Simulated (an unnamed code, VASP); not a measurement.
# Cross-check of HfTeS between VASP and the unnamed code, part 2 of 2

One calculation is typed for both programs; each brings its own data sets. How far apart do they land? The cell is taken from a series of runs on this material, whose earlier steps may have relaxed, scaled, displaced or heated it; both programs get it as it stands.

VASP 6.6.1 and the unnamed code.

So far: Set-up; VASP: zone-centre phonons, PBEsol.

### 3. The unnamed code: zone-centre phonons, PBEsol

Level of this step: the unnamed code beside VASP: Kohn-Sham DFT, plane waves, PBEsol (unnamed code).

The unnamed code runs on its PAW soft_1 files.

The same cell, functional, mesh and smearing now go to the unnamed code, which takes its cutoff from its data sets.

Input file input.yaml:

```yaml
crystal:
  lattice:
    - [3.7343976054, 0.0, 0.0]
    - [-1.8671988027, 3.3311056898, 0.0]
    - [0.0, 0.0, 30.0]
  atoms:
    - { symbol: Hf, position: [0.0003699689, 0.0007399379, 0.3389977068] }
    - { symbol: S, position: [0.3306763659, 0.6613527317, 0.3812905447] }
    - { symbol: Te, position: [0.6689536651, 0.3379073303, 0.2763784153] }
  periodic: [true, true, false]
kpoints:
  mp_grid: { grid: [15, 15, 1] }
hamiltonian:
  xc: pbesol
  pseudopotentials: { kind: paw, paw: { folder: soft_1 }, xc_functional: pbe }
scf:
  occupations: { method: methfessel_paxton, width: 0.2 }
output:
  eigenvalues: true
phonons:
  method: dfpt
```

Started as:

```console
dft run input.yaml --threads 8 --pin off --max-ram 16384MiB --backend cpu --events-out ev --progress --plain --runs-dir out
```

Numbers of over 12 decimals in the logs are rounded to 6 here.

Output:

```text
zone centre: on kpoints.mp_grid the ground state, and the responses unless they are solved on pairs of k-points, stand on 64 of the mesh's 225 k-points, reduced under 2 symmetry operations, with k and −k counted as one. Each operation leaves every solved displacement unchanged or reverses it
Engine: dft, aarch64-unknown-linux-gnu
Pseudopotentials: kind: paw
Pseudopotential: Hf, paw, valence charge 26, recommended cutoff 420 eV (normal), soft_1/Hf.paw
Pseudopotential: S, paw, valence charge 6, recommended cutoff 420 eV (normal), soft_1/S.paw
Pseudopotential: Te, paw, valence charge 16, recommended cutoff 420 eV (normal), soft_1/Te.paw
Functional definition: PBEsol
  exchange = pbesol_x
  correlation = pbesol_c
Crystal: 3 atoms, lattice volume = 373.190 Å³
Basis set: ecut = 420 eV, 7309 PW (Γ), exchange–correlation on 54×54×432 points (8 copies of the dense FFT grid, shifted against one another)
Bands: 29, of which v1, the nominal top of the filled ones, is band 24 counted from 1 (23 counted from 0)
Symmetry: 2 space group operations
k-points: 64 of 225 (time reversal used)
Non-local potential: Hf, projectors of the file, l = 0: 3, l = 1: 2, l = 2: 2, l = 3: 3
Non-local potential: S, projectors of the file, l = 0: 2, l = 1: 2, l = 2: 1
Non-local potential: Te, projectors of the file, l = 0: 2, l = 1: 2, l = 2: 2, l = 3: 1
PAW form: soft (Blöchl's): semilocal exchange-correlation on the pseudo side does not see the compensation charge
PAW frozen core: Hf, regenerated for the run's functional, and the local potential with it (the file was generated under x = pbe(κ = 0.804, μ = 0.219515), c = pbe(β = 0.066725))
PAW frozen core: S, regenerated for the run's functional, and the local potential with it (the file was generated under x = pbe(κ = 0.804, μ = 0.219515), c = pbe(β = 0.066725))
PAW frozen core: Te, regenerated for the run's functional, and the local potential with it (the file was generated under x = pbe(κ = 0.804, μ = 0.219515), c = pbe(β = 0.066725))
PAW one-centre angular grid: Hf, 590 points (default); XC on 64 Gauss nodes
PAW one-centre angular grid: S, 110 points (default); XC on 64 Gauss nodes
PAW one-centre angular grid: Te, 590 points (default); XC on 64 Gauss nodes
Initial density: superposition of atomic densities (neutral atoms: chi_scale 0, normalization atom)
Initial wavefunctions: pseudopotential atomic-orbital guess
Functional: x = pbesol(κ = 0.804, μ = 0.123457), c = pbesol(β = 0.046)
SCF iter   1: F=—  HF=-23389.336844 eV  |F-HF|=—  |Δ(HF+E_count)|=         —  Δρ=1.79e-2  dr2=1.87e0  ethr=3.10e-3  ⟨swp⟩=13.1  Hψ=12553  notcnv=0
preconditioner: auto → LDOS  [insulator: Δε(μ)=0.145 eV  Ē_g=11.329 eV  σ=0.200 eV  W_gap=0.57  n_scr=32 (ndim 8)  ℏωp=10.5 eV  f_vac=0.763  D(μ)=0.19/eV (n_scr^D=2)  ε∞_Penn≈1.9  β→1.0]
SCF iter   2: F=—  HF=-23389.721833 eV  |F-HF|=—  |Δ(HF+E_count)|=   3.85e-1  S|Δr|=    0.00e0  Δρ=2.18e-2  dr2=3.22e0  ethr=3.10e-3  ⟨swp⟩=4.2  Hψ=5550  notcnv=0  defer=6
SCF iter   3: F=—  HF=-23388.796074 eV  |F-HF|=—  |Δ(HF+E_count)|=   9.26e-1  S|Δr|=    0.00e0  Δρ=2.89e-3  dr2=8.64e-2  ethr=3.10e-3  ⟨swp⟩=4.2  Hψ=4364  notcnv=0  defer=6
SCF iter   4: F=—  HF=-23388.798269 eV  |F-HF|=—  |Δ(HF+E_count)|=   2.20e-3  S|Δr|=    0.00e0  Δρ=1.89e-3  dr2=9.53e-2  ethr=1.80e-4  ⟨swp⟩=3.1  Hψ=4688  notcnv=0  defer=6
SCF iter   5: F=—  HF=-23388.787247 eV  |F-HF|=—  |Δ(HF+E_count)|=   1.10e-2  S|Δr|=    0.00e0  Δρ=5.47e-4  dr2=2.78e-3  ethr=1.80e-4  ⟨swp⟩=2.3  Hψ=2570  notcnv=0  defer=5
SCF iter   6: F=—  HF=-23388.787120 eV  |F-HF|=—  |Δ(HF+E_count)|=   1.27e-4  S|Δr|=    0.00e0  Δρ=1.49e-4  dr2=8.60e-5  ethr=5.79e-6  ⟨swp⟩=3.2  Hψ=4153  notcnv=0  defer=5
SCF iter   7: F=—  HF=-23388.787128 eV  |F-HF|=—  |Δ(HF+E_count)|=   7.90e-6  S|Δr|=    0.00e0  Δρ=5.37e-5  dr2=6.55e-6  ethr=1.79e-7  ⟨swp⟩=3.6  Hψ=4297  notcnv=0  defer=5
SCF iter   8: F=—  HF=-23388.787137 eV  |F-HF|=—  |Δ(HF+E_count)|=   9.00e-6  S|Δr|=    0.00e0  Δρ=1.91e-5  dr2=7.44e-7  ethr=1.36e-8  ⟨swp⟩=3.3  Hψ=4354  notcnv=0  defer=5
SCF iter   9: F=—  HF=-23388.787224 eV  |F-HF|=—  |Δ(HF+E_count)|=   8.75e-5  S|Δr|=    0.00e0  Δρ=4.56e-6  dr2=9.15e-8  ethr=1.55e-9  ⟨swp⟩=2.7  Hψ=3703  notcnv=0  defer=5
SCF iter  10: F=—  HF=-23388.787224 eV  |F-HF|=—  |Δ(HF+E_count)|=   3.26e-7  S|Δr|=    0.00e0  Δρ=1.45e-6  dr2=1.02e-8  ethr=1.91e-10  ⟨swp⟩=3.0  Hψ=4011  notcnv=0  defer=5
SCF iter  11: F=—  HF=-23388.787224 eV  |F-HF|=—  |Δ(HF+E_count)|=   3.78e-8  S|Δr|=    0.00e0  Δρ=5.05e-7  dr2=1.03e-9  ethr=2.13e-11  ⟨swp⟩=3.5  Hψ=4564  notcnv=0  defer=5
SCF iter  12: F=—  HF=-23388.787224 eV  |F-HF|=—  |Δ(HF+E_count)|=   5.23e-9  S|Δr|=    0.00e0  Δρ=1.78e-7  dr2=7.76e-11  ethr=2.14e-12  ⟨swp⟩=2.9  Hψ=3869  notcnv=0  defer=5
SCF iter  13: F=-23388.787224 eV  HF=-23388.787224 eV  |F-HF|=5.49e-10  |Δ(HF+E_count)|=   2.83e-9  S|Δr|=    0.00e0  Δρ=4.43e-8  dr2=6.04e-12  ethr=1.00e-12  ⟨swp⟩=15.7  Hψ=15136  notcnv=0
SCF 1 converged in 13 iterations: F = -23388.787224 eV  dr2 = 6.04e-12
  greatest PAW one-centre occupation: 0.998 electrons in one spin orbital (limit 2), on the Hf atom at site 0 (counted from 0), in its partial waves of l = 3
DFPT response loops at Γ: preconditioner auto → none (partly filled bands, converged f_vac=0.771); β = 0.50; Broyden in place of MSR1
SCF converged after 13 iterations
Stability not checked: this state was not tested for a lower state beside it, because cold or Methfessel-Paxton smearing, or corrected tetrahedra, fill the levels in a way that the test cannot read (fill_not_monotonic; see scf.lower_state_search)
Free energy (F): -23388.787224 eV
Harris-Foulkes:  -23388.787224 eV  (|F-HF|=5.49e-10)
Internal energy: -23388.788950 eV  (E = F + TS)
E sigma→0 (E₀):  -23388.787656 eV
Entropy (-TS):   0.001726 eV (0.575 meV/atom)
Fermi energy:    -4.713847 eV
Step filling:    the computed levels leave a gap of 0.0140 eV = 0.1 smearing widths at the electron count; against every level under it full and every level over it empty, smearing changes F+E_penalty+E_count by -0.313 meV and its σ→0 estimate by -0.745 meV
--- Per-component energies (eV) ---
  E_band       = -1176.408537
  E_kinetic    = 684.136331
  E_local      = -111919.340546  (includes V_loc(G=0)·N_el)
  E_nonlocal   = 170.587967
  E_hartree    = 55397.487912
  E_xc         = -473.011063
  E_vxc        = -437.645028  (∫ρ·V_xc dr)
  E_paw        = -12763.099336  (= ΣΔE_a)
  E_vpaw       = -469.123074  (= ΣTr[D̂ρ^β])
  E_aug_tail   = 0.000177  (compensation charges beyond the density's cutoff)
  E_ewald      = 45512.761791
  E_core_change = 1.687817  (= ΣΔE_core)
  E_smearing   = 0.001726  (= −TS)
  E_closure    = 0.000000  (closes the sum)
  Σ components = -23388.787224   (vs F -23388.787224, Δ=0.00e0)
--- Band table (eV; the first three rows and the last of 64) ---
  k-point 0: bands = [... 20 lower, -8.4749, -6.8032, -4.6826, -4.4629, -4.1364, -3.9007, -3.2455, -1.4307, ... 1 higher]
  k-point 1: bands = [... 20 lower, -8.4572, -6.7118, -5.2386, -4.7220, -4.0048, -3.6222, -3.0701, -1.3253, ... 1 higher]
  k-point 2: bands = [... 20 lower, -8.4105, -6.5807, -6.0837, -5.0921, -4.0677, -3.2067, -2.8048, -1.3739, ... 1 higher]
  k-point 63: bands = [... 20 lower, -8.6630, -8.0069, -7.1539, -6.7239, -3.8873, -2.9483, -2.0768, -1.1720, ... 1 higher]
--- Phonons (Γ-DFPT): 9 representative perturbations + reference, on 64 of 225 k-points (Σ response iterations 41) ---
  k mesh reduced under 2 symmetry operations, with k and −k counted as one. Each operation leaves every solved displacement unchanged or reverses it
  ASR residual: 7.495e-5 → 0.000e0 eV/Å²; symmetrization residual: 1.485e-5 eV/Å²
  ASR residual per site (eV/Å²): 6.90e-5 7.49e-5 2.70e-5
  Γ frequencies (cm⁻¹): 0.00 0.00 0.00 90.47 91.35 176.88 225.33 227.26 282.42
  non-analytic LO–TO correction: not included (Born effective charges unavailable; polar crystals: no LO–TO splitting at Γ)
```

Run time: 2.4 min. Hardware: 8 threads of Arm Neoverse V1, shared host; peak memory 2.6 GiB.

In the SCF lines HF is the Harris–Foulkes energy and dr2 the Hartree energy of the density residual, in eV; the loop may stop once dr2 is under the threshold and the program's other checks hold. Hψ counts applications of the Hamiltonian.

### 4. Differences

Known differences besides the potentials themselves: the unnamed code cuts the interaction across the vacuum, VASP repeats the sheet without a dipole correction; the data sets hold 48 valence electrons in the unnamed code (on its PAW soft_1 files) and 22 in VASP; the cutoff is 420 eV in the unnamed code and 500 eV in VASP; the unnamed code makes its cores anew for this functional, VASP keeps those of its PBE data sets. Total energies have different zeros and are not compared.

The two programs side by side:

```csv
quantity,unnamed code,VASP,difference
optical mode 1 (cm⁻¹),90.5,90.1,+0.46 %
optical mode 2 (cm⁻¹),91.3,90.8,+0.58 %
optical mode 3 (cm⁻¹),176.9,177.0,-0.04 %
optical mode 4 (cm⁻¹),225.3,224.4,+0.39 %
optical mode 5 (cm⁻¹),227.3,226.3,+0.41 %
optical mode 6 (cm⁻¹),282.4,282.9,-0.15 %
```

Modes are paired by rising frequency, not by their patterns, so a pair may set unlike modes beside each other; they are those without the splitting of longitudinal modes. Where the cell holds vacuum, a pressure given here is an average over it and none of the material.

### 5. Outcome

```json
{
 "r.m.s. difference of the optical zone-centre modes, each program's sorted by frequency (zone-centre phonons, PBEsol)": "0.62 cm⁻¹",
 "difference in optical mode 2 (zone-centre phonons, PBEsol)": "+0.6 %"
}
```

In words: The r.m.s. difference of the optical zone-centre modes, each program's sorted by frequency is 0.62 cm⁻¹ (zone-centre phonons, PBEsol). The data sets hold unlike numbers of valence electrons (48 in the unnamed code and 22 in VASP), so part of the differences may come from the potentials. Among the rows given in per cent, the largest difference of the zone-centre phonons, PBEsol pair is in optical mode 2, +0.6 %. Such differences can come from data sets, numerical settings and the points named under the comparisons, not from the functional's error against experiment.

[Lines on the potential files, build, host, timing and source positions are cut from VASP's logs without a mark.]

[Logs are printed without paths, hosts, clocks, repeated set-up lines and the standing remarks that a program may print on its own settings, such as how far it seeks lower states.]

[Hosts, paths, dates, database ids (printed as entryN), source tags and the programs' standing remarks are cut or masked in the printed files.]

[VASP runs that did not converge can be left out without a line of their own.]
